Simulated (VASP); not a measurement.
Calculation: HSE06 screened hybrid, VASP's PBE PAW potentials (set 64) (plane waves; VASP).

A VASP calculation is set up with these files.

### POSCAR
```
Al32As31
1
   11.4648462108     0.0000000000     0.0000000000
    0.0000000000    11.4648462108     0.0000000000
    0.0000000000     0.0000000000    11.4648462108
Al As
32 31
Direct
  0.4995264690   0.0009315809   0.9997967718
  0.7491062700   0.2496724595   0.9987364913
  0.7495677676   0.9996304604   0.2510260949
  0.0008822411   0.0005573748   0.9990137901
  0.2499808387   0.2484666644   0.9997836888
  0.5011483131   0.5005292830   0.9987861719
  0.7505500117   0.7492590155   0.9999596022
  0.2498375577   0.0010086434   0.2496820952
  0.5017094128   0.2504653225   0.2514466420
  0.7478594263   0.4985718492   0.2527145489
  0.5008327701   0.9997467939   0.4993305155
  0.7476044833   0.2522582718   0.4969424417
  0.7503885479   0.0015950746   0.7498820801
  0.0002081263   0.5015669280   0.0000676508
  0.2491299220   0.7495195608   0.9990938942
  0.0015652298   0.2493876738   0.2509944159
  0.2484057114   0.5006548112   0.2512194500
  0.5007104310   0.7505112147   0.2508260864
  0.0000480479   0.0011817308   0.5005614837
  0.2484848324   0.2495331861   0.4991465201
  0.5017910719   0.4993861323   0.4985344518
  0.7495477092   0.7506757687   0.4993963100
  0.2492047488   0.0005573503   0.7510958791
  0.5010909585   0.2496285792   0.7514480903
  0.7493441260   0.5005753833   0.7516532570
  0.0002563862   0.7491874531   0.2496525342
  0.0016369087   0.5008368926   0.4993344878
  0.2500493933   0.7493900983   0.5006477101
  0.0003054647   0.2484641799   0.7506074937
  0.2497883559   0.5017724497   0.7506320111
  0.4995937355   0.7492921122   0.7505833839
  0.0009277869   0.7496651708   0.7511521640
  0.6261394589   0.1262124008   0.1265875687
  0.8732884443   0.3738726375   0.1270117715
  0.8732966774   0.1267027583   0.3741445643
  0.1250255189   0.1250815055   0.1249004448
  0.3767467365   0.3763639551   0.1268806790
  0.6242070931   0.6235221130   0.1270479728
  0.8751977907   0.8752001119   0.1249832684
  0.3767147720   0.1265480264   0.3759545869
  0.8735024202   0.6237283300   0.3759186649
  0.6242515345   0.1273306057   0.6225117043
  0.8735759368   0.3761210278   0.6234616523
  0.8749146051   0.1252069125   0.8752263415
  0.1251343546   0.6250230073   0.1250580662
  0.3748646540   0.8749915963   0.1249063096
  0.1249423535   0.3750541988   0.3751268243
  0.3765769435   0.6237506138   0.3742152103
  0.6250468679   0.8750872559   0.3751180037
  0.1250756890   0.1251357693   0.6252160978
  0.3764620688   0.3740052901   0.6236029609
  0.6259769603   0.6238462315   0.6236523504
  0.8751266250   0.8752329189   0.6252968753
  0.3751781858   0.1251443441   0.8748948543
  0.6250736033   0.3750566677   0.8750643212
  0.8750600456   0.6250149409   0.8751696813
  0.1249923309   0.8751430106   0.3750957072
  0.1251758462   0.6251866373   0.6251835310
  0.3751389365   0.8752469738   0.6253197210
  0.1250904375   0.3750402278   0.8752758520
  0.3751528002   0.6249496358   0.8753362024
  0.6251619852   0.8753564669   0.8749864939
  0.1251012682   0.8750893592   0.8750965095
```

INCAR:
```
! general
SYSTEM   = Al32As31
PREC     = Normal
ENCUT    = 400   ! plane-wave cut-off (eV)
LREAL    = Auto   ! projection in real space or not
LASPH    = .TRUE.
ISYM     = 0

! electronic loop
EDIFF    = 1E-5   ! SCF stop (eV)
NELM     = 50
NELMIN   = 4
ALGO     = Normal   ! blocked Davidson
LMAXMIX  = 4   ! l cut-off of mixed one-centre charges

! smearing
ISMEAR   = 0   ! Gaussian
SIGMA    = 0.05

! functional
GGA      = PE   ! PBE
LHFCALC  = .TRUE.
AEXX     = 0.25
HFSCREEN = 0.2
PRECFOCK = Fast

! spin
ISPIN    = 2   ! spin-polarised
MAGMOM   = 63*0.0159
NUPDOWN  = 1

! ions
ISIF     = 0

! output
LWAVE    = .FALSE.
LCHARG   = .FALSE.
LORBIT   = 10
```

### KPOINTS
```
kpoints
0
G
 1 1 1
```

POTCAR, in this order: Al As (PBE.64 set). Program: vasp_gam. Read from the step before: WAVECAR.

The run wrote:

### OSZICAR
```
       N       E                     dE             d eps       ncg     rms          rms(c)
DAV:   1    -0.338452265593E+03   -0.33845E+03   -0.21873E+01   732   0.992E+00    0.435E+01
DAV:   2    -0.338623475305E+03   -0.17121E+00   -0.73769E-01   746   0.190E+00    0.338E+01
DAV:   3    -0.338592733820E+03    0.30741E-01   -0.22081E-02   736   0.323E-01    0.210E+01
DAV:   4    -0.338580702590E+03    0.12031E-01   -0.56062E-03   682   0.141E-01    0.125E+01
DAV:   5    -0.338576690705E+03    0.40119E-02   -0.16347E-03   730   0.739E-02    0.743E+00
DAV:   6    -0.338575300740E+03    0.13900E-02   -0.43366E-04   692   0.398E-02    0.436E+00
DAV:   7    -0.338574835423E+03    0.46532E-03   -0.14633E-04   708   0.237E-02    0.251E+00
DAV:   8    -0.338574691515E+03    0.14391E-03   -0.47379E-05   548   0.140E-02    0.145E+00
DAV:   9    -0.338574652650E+03    0.38865E-04   -0.17282E-05   372   0.961E-03    0.843E-01
DAV:  10    -0.338574647438E+03    0.52123E-05   -0.89333E-06   372   0.715E-03
   1 F= -.33857465E+03 E0= -.33857465E+03  d E =-.111620E-05  mag=     1.0000
```

### OUTCAR
```
------------------------ aborting loop because EDIFF is reached ----------------------------------------
  volume of cell :     1506.97
      direct lattice vectors                 reciprocal lattice vectors
    11.464846211  0.000000000  0.000000000     0.087223150  0.000000000  0.000000000
     0.000000000 11.464846211  0.000000000     0.000000000  0.087223150  0.000000000
     0.000000000  0.000000000 11.464846211     0.000000000  0.000000000  0.087223150
  FREE ENERGIE OF THE ION-ELECTRON SYSTEM (eV)
  ---------------------------------------------------
  free  energy   TOTEN  =      -338.5746474381 eV

  energy  without entropy=     -338.5746463219  energy(sigma->0) =     -338.57464688

  exchange ACFDT corr.  =         0.00000000  see jH, gK, PRB 81, 115126

 total charge

# of ion       s       p       d       tot
------------------------------------------
    1        0.451   0.367   0.000   0.817
    2        0.446   0.374   0.000   0.820
    3        0.447   0.374   0.000   0.820
    4        0.447   0.371   0.000   0.818
    5        0.451   0.366   0.000   0.817
    6        0.446   0.374   0.000   0.820
    7        0.451   0.366   0.000   0.817
    8        0.451   0.366   0.000   0.817
    9        0.475   0.327   0.000   0.801
   10        0.474   0.325   0.000   0.800
   11        0.447   0.374   0.000   0.820
   12        0.474   0.325   0.000   0.800
   13        0.451   0.366   0.000   0.816
   14        0.450   0.366   0.000   0.817
   15        0.447   0.372   0.000   0.818
   16        0.446   0.374   0.000   0.820
   17        0.446   0.374   0.000   0.820
   18        0.447   0.374   0.000   0.820
   19        0.451   0.366   0.000   0.817
   20        0.446   0.373   0.000   0.820
   21        0.475   0.326   0.000   0.800
   22        0.447   0.373   0.000   0.820
   23        0.447   0.372   0.000   0.818
   24        0.446   0.373   0.000   0.820
   25        0.446   0.373   0.000   0.820
   26        0.451   0.367   0.000   0.817
   27        0.446   0.373   0.000   0.820
   28        0.451   0.366   0.000   0.817
   29        0.450   0.367   0.000   0.817
   30        0.451   0.367   0.000   0.817
   31        0.451   0.367   0.000   0.817
   32        0.447   0.371   0.000   0.818
   33        1.204   1.695   0.025   2.924
   34        1.208   1.683   0.023   2.915
   35        1.204   1.695   0.025   2.924
   36        1.200   1.714   0.024   2.939
   37        1.208   1.684   0.023   2.915
   38        1.204   1.693   0.025   2.922
   39        1.204   1.705   0.023   2.931
   40        1.204   1.695   0.025   2.924
   41        1.204   1.694   0.025   2.923
   42        1.204   1.694   0.025   2.923
   43        1.208   1.682   0.023   2.913
   44        1.200   1.715   0.025   2.940
   45        1.200   1.715   0.025   2.939
   46        1.204   1.705   0.023   2.931
   47        1.198   1.720   0.025   2.943
   48        1.204   1.694   0.025   2.924
   49        1.198   1.720   0.025   2.943
   50        1.200   1.714   0.024   2.939
   51        1.208   1.683   0.023   2.914
   52        1.204   1.693   0.025   2.923
   53        1.204   1.705   0.023   2.931
   54        1.200   1.715   0.025   2.939
   55        1.198   1.720   0.025   2.943
   56        1.200   1.715   0.025   2.939
   57        1.210   1.685   0.024   2.919
   58        1.200   1.714   0.024   2.939
   59        1.204   1.705   0.023   2.931
   60        1.210   1.685   0.024   2.920
   61        1.200   1.715   0.025   2.940
   62        1.210   1.685   0.024   2.919
   63        1.199   1.716   0.025   2.940
--------------------------------------------------
tot         51.756  64.420   0.749 116.926

 magnetization (x)

# of ion       s       p       d       tot
------------------------------------------
    1        0.000   0.002   0.000   0.002
    2        0.000   0.003   0.000   0.003
    3        0.000   0.002   0.000   0.003
    4        0.000   0.003   0.000   0.003
    5        0.000   0.003   0.000   0.003
    6        0.000   0.003   0.000   0.003
    7        0.000   0.002   0.000   0.002
    8        0.000   0.002   0.000   0.002
    9        0.000   0.002   0.000   0.002
   10        0.000   0.002   0.000   0.003
   11        0.000   0.002   0.000   0.002
   12        0.000   0.002   0.000   0.003
   13        0.000   0.002   0.000   0.002
   14        0.000   0.003   0.000   0.003
   15        0.000   0.003   0.000   0.003
   16        0.000   0.003   0.000   0.003
   17        0.000   0.003   0.000   0.003
   18        0.000   0.002   0.000   0.003
   19        0.000   0.002   0.000   0.002
   20        0.000   0.003   0.000   0.003
   21        0.000   0.002   0.000   0.002
   22        0.000   0.002   0.000   0.003
...
```
(Selected blocks of OUTCAR.)

The supercell is sampled at Γ alone, which is coarse: total energies, pressure and levels can be off, energies of defects by several tenths of an eV.

The cell is a supercell with a defect, built from AlAs (zinc blende): vac_As. The cell's shape comes from a PBE relaxation. The cell is neutral, but its unpaired electron isn't bound at the vacancy: the Al atoms next to it carry no more moment than the others, so the electron sits in a state spread over the whole cell, like one of the conduction band. The energy is that of this state, not of an electron localised on the vacancy.
